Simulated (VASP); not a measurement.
A convergence study with VASP on BN (space group no. 186 when undisturbed): a few settings are varied, all else stays as given below, so the limit is that of these other settings. One atom is moved off its site, so that forces are finite.

```xyz
4
Lattice="1.2686 -2.1973 0.0000 1.2686 2.1973 0.0000 0.0000 0.0000 4.1989" Properties=species:S:1:pos:R:3 pbc="T T T"
B      1.2686    -0.7324     2.1495
B      1.2686     0.7324     0.0000
N      1.2686    -0.7324     3.6740
N      1.2686     0.7324     1.5746
```

These are PBE GGA, VASP's PBE PAW potentials (set 64) (plane waves; VASP) values and carry that method's errors. The last row used: 400 eV cut-off, 11×11×6 Γ-centred mesh, Fermi-Dirac smearing of 0.050 eV, potentials B N.

```json
[
 {"setting": "EDIFF = 1E-01", "pressure (GPa)": "0.44", "irreducible k-points": "84"},
 {"setting": "EDIFF = 1E-02", "pressure (GPa)": "1.61", "irreducible k-points": "84"},
 {"setting": "EDIFF = 1E-03", "pressure (GPa)": "1.60", "irreducible k-points": "84"},
 {"setting": "EDIFF = 1E-04", "pressure (GPa)": "1.57", "irreducible k-points": "84"},
 {"setting": "EDIFF = 1E-05", "pressure (GPa)": "1.60", "irreducible k-points": "84"},
 {"setting": "EDIFF = 1E-06", "pressure (GPa)": "1.60", "irreducible k-points": "84"},
 {"setting": "EDIFF = 1E-07", "pressure (GPa)": "1.59", "irreducible k-points": "84"},
 {"setting": "EDIFF = 1E-08", "pressure (GPa)": "1.59", "irreducible k-points": "84"},
 {"setting": "EDIFF = 1E-10", "pressure (GPa)": "1.59", "irreducible k-points": "84"},
 {"setting": "EDIFF = 1E-12", "pressure (GPa)": "1.59", "irreducible k-points": "84"}
]
```

Left out are rungs that failed or repeat a setting and relaxations that didn't move; long series are thinned to 24 rows.

The structure is a typed BN crystal (space group no. 186). The cell was not relaxed at this level, it is distorted from the ideal structure.
